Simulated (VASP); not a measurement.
## Ge5Br: relaxation of the atoms with PBE+D3(BJ)

The system is Ge5Br, a slab with vacuum.

```
Ge Br
1.0
     4.03307    0.00000    0.00000
    -2.01653    3.49274    0.00000
     0.00000    0.00000   32.67516
Ge Br
10 2
Direct
  0.00000 0.00000 0.28584
  0.66667 0.33333 0.31104
  0.66667 0.33333 0.38663
  0.33333 0.66667 0.41182
  0.33333 0.66667 0.48740
  0.00000 0.00000 0.51260
  0.00000 0.00000 0.58818
  0.66667 0.33333 0.61338
  0.66667 0.33333 0.68896
  0.33333 0.66667 0.71416
  0.33333 0.66667 0.78577
  0.00000 0.00000 0.21423
```

The cell was built by a generator and needn't be a form met in nature.

* Program: VASP 6.6.1
* Task: relaxation of the atoms
* Functional: PBE
* Dispersion: D3(BJ)
* Potentials or basis: VASP PAW PBE potentials, release 64 (Ge_d, Br)
* Cutoff: 520 eV
* k mesh: 7 × 7 × 1
* Occupations: gaussian, width 0.03 eV
* Spin: no spin polarisation
* Dipole correction: yes
* Further INCAR settings: ALGO = Normal; EDIFF = 1e-06; IBRION = 2; EDIFFG = -0.01; NSW = 90

| Quantity | Value |
| --- | --- |
| Energy gained by relaxing | 0.8 meV/atom |
| Ionic steps | 37 |
| Largest force after relaxing | 0.010 eV/Å |
| Band gap on the k mesh | 0.09 eV, direct |
| Dispersion energy per atom | -0.256 eV |

Forces in eV/Å, atoms in the order of the input:
```
Ge   0.000  0.000  0.002
Ge   0.000  0.000 -0.007
Ge   0.000  0.000 -0.005
Ge   0.000  0.000 -0.001
Ge   0.000  0.000  0.001
Ge   0.000  0.000 -0.001
Ge   0.000  0.000  0.001
Ge   0.000  0.000  0.005
Ge   0.000  0.000  0.007
Ge   0.000  0.000 -0.002
Br   0.000  0.000 -0.010
Br   0.000  0.000  0.010
```

The path:
```tsv
step	energy change (eV)	largest force (eV/Å)	pressure (GPa)
1	0.0000	0.2025	-0.03
2	-0.0053	0.0808	0.01
3	-0.0065	0.0900	0.04
4	-0.0077	0.0379	0.03
5	-0.0080	0.0549	0.04
6	-0.0085	0.0226	0.06
7	-0.0085	0.0314	0.07
8	-0.0085	0.0511	0.08
9	-0.0085	0.0423	0.07
10	-0.0085	0.0451	0.07
11	-0.0088	0.0200	0.08
12	-0.0088	0.0194	0.09
13	-0.0088	0.0213	0.09
14	-0.0089	0.0116	0.09
15	-0.0090	0.0144	0.09
16	-0.0090	0.0183	0.09
17	-0.0091	0.0245	0.09
18	-0.0092	0.0193	0.09
19	-0.0093	0.0157	0.10
20	-0.0093	0.0196	0.10
21	-0.0094	0.0272	0.10
22	-0.0094	0.0196	0.11
23	-0.0096	0.0266	0.11
24	-0.0095	0.0670	0.13
25	-0.0096	0.0343	0.12
26	-0.0097	0.0328	0.12
27	-0.0097	0.0312	0.12
28	-0.0097	0.0306	0.13
29	-0.0098	0.0274	0.14
30	-0.0098	0.0216	0.15
31	-0.0098	0.0187	0.17
32	-0.0098	0.0184	0.15
33	-0.0099	0.0206	0.18
34	-0.0099	0.0168	0.14
35	-0.0099	0.0186	0.16
36	-0.0099	0.0163	0.16
37	-0.0099	0.0097	0.16
```

Final structure:
```
Ge Br
1.0
     4.03307    0.00000    0.00000
    -2.01653    3.49274    0.00000
     0.00000    0.00000   32.67516
Ge Br
10 2
Direct
  0.00000 0.00000 0.28706
  0.66667 0.33333 0.31126
  0.66667 0.33333 0.38687
  0.33333 0.66667 0.41204
  0.33333 0.66667 0.48749
  0.00000 0.00000 0.51251
  0.00000 0.00000 0.58796
  0.66667 0.33333 0.61313
  0.66667 0.33333 0.68874
  0.33333 0.66667 0.71294
  0.33333 0.66667 0.78421
  0.00000 0.00000 0.21579
```

Levels at points of the mesh, in eV from the valence-band top:
```tsv
k point	band 74	band 75	band 76	band 77	band 78	band 79	band 80	band 81
(0.00, 0.00, 0.00)	-0.19	-0.19	0.00	0.00	0.09	0.17	0.34	0.61
```

Run time: 36 min on 4 MPI ranks on Intel(R) Xeon(R) Platinum 8488C (Sapphire Rapids) (shared host), peak memory 0.7 GiB a rank.

A hybrid or GW would open this gap; PBE tends to underestimate it.
